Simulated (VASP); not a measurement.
These are revPBE GGA, VASP's PBE PAW potentials (set 64) (plane waves; VASP) values and carry that method's errors.

VASP ran on this input.

**INCAR**
```
ALGO  =  Normal
EDIFF  =  1E-6
EDIFFG  =  -0.02
ENCUT  =  520
GGA  =  RE
IBRION  =  2
ISIF  =  3
ISMEAR  =  1
LASPH  =  .TRUE.
LCHARG  =  .FALSE.
LMAXMIX  =  6
LREAL  =  .FALSE.
LWAVE  =  .FALSE.
NELM  =  100
NSW  =  60
PREC  =  Accurate
SIGMA  =  0.1
SYSTEM  =  PtTe2
```

POSCAR:
```
PtTe2
1.0
  2.0482963596  -3.5477529682   0.0000000000
  2.0482963596   3.5477529682   0.0000000000
  0.0000000000   0.0000000000   5.5558209545
Te Pt
2 1
Cart
  2.0482963596   1.1825866879   1.3703013642
  2.0482963596  -1.1825866879   4.1855195903
  0.0000000000   0.0000000000   0.0000000000
```

KPOINTS:
```
Automatic mesh
0
Gamma
8 8 5
0 0 0
```

POTCAR, in this order: Te Pt (PBE.64 set). Program: vasp_std.

Output of the run:

### OUTCAR
```
 ion  position               nearest neighbor table
   1  0.333  0.667  0.247-   3 2.73   3 2.73   3 2.73   2 3.62   2 3.62   2 3.62   2 3.68   2 3.68
                             2 3.68
   2  0.667  0.333  0.753-   3 2.73   3 2.73   3 2.73   1 3.62   1 3.62   1 3.62   1 3.68   1 3.68
                             1 3.68
   3  0.000  0.000  0.000-   1 2.73   2 2.73   2 2.73   1 2.73   2 2.73   1 2.73
  LATTYP: Found a hexagonal cell.
 ALAT       =     4.0965923766
 C/A-ratio  =     1.3562054615
 Subroutine PRICEL returns:
 Original cell was already a primitive cell.
 Subroutine GETGRP returns: Found 12 space group operations
The static configuration has the point symmetry D_3d.
The dynamic configuration has the point symmetry D_3d.
 Subroutine INISYM returns: Found 12 space group operations
 Subroutine IBZKPT returns following result:
 Found     40 irreducible k-points:

 Following reciprocal coordinates:
            Coordinates               Weight
  0.000000  0.000000  0.000000      1.000000
  0.125000  0.000000  0.000000      6.000000
  0.250000  0.000000  0.000000      6.000000
  0.375000 -0.000000  0.000000      6.000000
  0.500000  0.000000  0.000000      3.000000
  0.125000  0.125000  0.000000      6.000000
  0.250000  0.125000  0.000000     12.000000
  0.375000  0.125000  0.000000     12.000000
  0.250000  0.250000  0.000000      6.000000
  0.375000  0.250000  0.000000      6.000000
  0.000000  0.000000  0.200000      2.000000
  0.125000  0.000000  0.200000      6.000000
  0.000000  0.125000  0.200000      6.000000
  0.250000  0.000000  0.200000      6.000000
  0.000000  0.250000  0.200000      6.000000
  0.375000 -0.000000  0.200000      6.000000
 -0.000000  0.375000  0.200000      6.000000
  0.500000  0.000000  0.200000      6.000000
  0.125000  0.125000  0.200000     12.000000
  0.250000  0.125000  0.200000     12.000000
...
```

**OSZICAR**
```
       N       E                     dE             d eps       ncg     rms          rms(c)
DAV:   1     0.111304812755E+03    0.11130E+03   -0.92824E+03  1208   0.124E+03
DAV:   2    -0.803383112301E+01   -0.11934E+03   -0.11654E+03  1573   0.213E+02
DAV:   3    -0.126875672767E+02   -0.46537E+01   -0.46220E+01  1466   0.451E+01
DAV:   4    -0.127547121983E+02   -0.67145E-01   -0.67144E-01  1722   0.578E+00
DAV:   5    -0.127553526802E+02   -0.64048E-03   -0.64048E-03  1523   0.458E-01    0.117E+01
DAV:   6    -0.125340093527E+02    0.22134E+00   -0.24246E+00  1221   0.144E+01    0.796E+00
DAV:   7    -0.124215077747E+02    0.11250E+00   -0.58750E-01  1235   0.780E+00    0.359E+00
DAV:   8    -0.124023877013E+02    0.19120E-01   -0.68721E-02  1298   0.218E+00    0.846E-01
DAV:   9    -0.124004116451E+02    0.19761E-02   -0.11015E-02  1375   0.100E+00    0.393E-01
DAV:  10    -0.124007477957E+02   -0.33615E-03   -0.15814E-03  1376   0.300E-01    0.999E-02
DAV:  11    -0.124007159950E+02    0.31801E-04   -0.22151E-04  1543   0.140E-01    0.447E-02
DAV:  12    -0.124007233069E+02   -0.73119E-05   -0.27395E-05  1312   0.385E-02    0.366E-02
DAV:  13    -0.124007268595E+02   -0.35526E-05   -0.82848E-06  1417   0.184E-02    0.674E-03
DAV:  14    -0.124007266138E+02    0.24563E-06   -0.20590E-06   997   0.134E-02
   1 F= -.12400727E+02 E0= -.12401218E+02  d E =-.124007E+02
       N       E                     dE             d eps       ncg     rms          rms(c)
DAV:   1    -0.124010793821E+02   -0.35252E-03   -0.77575E-03  1214   0.712E-01    0.118E-01
DAV:   2    -0.124008816481E+02    0.19773E-03   -0.21027E-03  1298   0.449E-01    0.861E-02
DAV:   3    -0.124008010997E+02    0.80548E-04   -0.26359E-04  1263   0.167E-01    0.339E-02
DAV:   4    -0.124007941573E+02    0.69423E-05   -0.37269E-05  1326   0.349E-02    0.162E-02
DAV:   5    -0.124007929940E+02    0.11633E-05   -0.10300E-05  1361   0.246E-02    0.169E-02
DAV:   6    -0.124007932509E+02   -0.25693E-06   -0.68062E-07   663   0.840E-03
   2 F= -.12400793E+02 E0= -.12401288E+02  d E =-.666371E-04
       N       E                     dE             d eps       ncg     rms          rms(c)
DAV:   1    -0.124008122377E+02   -0.19244E-04   -0.35158E-04  1221   0.153E-01    0.249E-02
DAV:   2    -0.124008030007E+02    0.92371E-05   -0.85906E-05  1305   0.912E-02    0.162E-02
DAV:   3    -0.124007993602E+02    0.36404E-05   -0.10625E-05  1256   0.336E-02    0.816E-03
DAV:   4    -0.124007984725E+02    0.88776E-06   -0.14897E-06   670   0.710E-03
   3 F= -.12400798E+02 E0= -.12401293E+02  d E =-.718586E-04
```

### OUTCAR
```
------------------------ aborting loop because EDIFF is reached ----------------------------------------
  FORCE on cell =-STRESS in cart. coord.  units (eV):
  Direction    XX          YY          ZZ          XY          YZ          ZX
  --------------------------------------------------------------------------------------
  Total        0.0563884      0.0563883      0.0470336      0.0000000     -0.0000000      0.0000000
  in kB        1.1200127      1.1200124      0.9342031      0.0000000     -0.0000000      0.0000000
  external PRESSURE =       1.0580761 kB  Pullay stress =       0.0000000 kB
  volume of cell :       80.66
      direct lattice vectors                 reciprocal lattice vectors
     2.047679570 -3.546684657  0.000000000     0.244178829 -0.140976729 -0.000000000
     2.047679570  3.546684657 -0.000000000     0.244178829  0.140976729  0.000000000
    -0.000000000 -0.000000000  5.553445649    -0.000000000  0.000000000  0.180068387
  FREE ENERGIE OF THE ION-ELECTRON SYSTEM (eV)
  ---------------------------------------------------
  free  energy   TOTEN  =       -12.4007984725 eV

  energy  without entropy=      -12.4022829208  energy(sigma->0) =      -12.40129329

 reached required accuracy - stopping structural energy minimisation
```
(Selected blocks of OUTCAR.)

File CONTCAR:
```
PtTe2
   1.00000000000000
     2.0476795695286909   -3.5466846568162489    0.0000000000000000
     2.0476795695286909    3.5466846568162489   -0.0000000000000000
    -0.0000000000000000   -0.0000000000000000    5.5534456490865534
  Te              Pt
     2     1
Direct
     0.3333330000000032    0.6666669999999968    0.2463861416820648
     0.6666669999999968    0.3333330000000032    0.7536138583179351
     0.0000000000000000    0.0000000000000000    1.0000000000000000
```

The compound is PtTe2 in the 1T layered structure. This run relaxes it. Symmetry was kept, so distortions that lower it aren't found. The start is the result of an earlier pass.
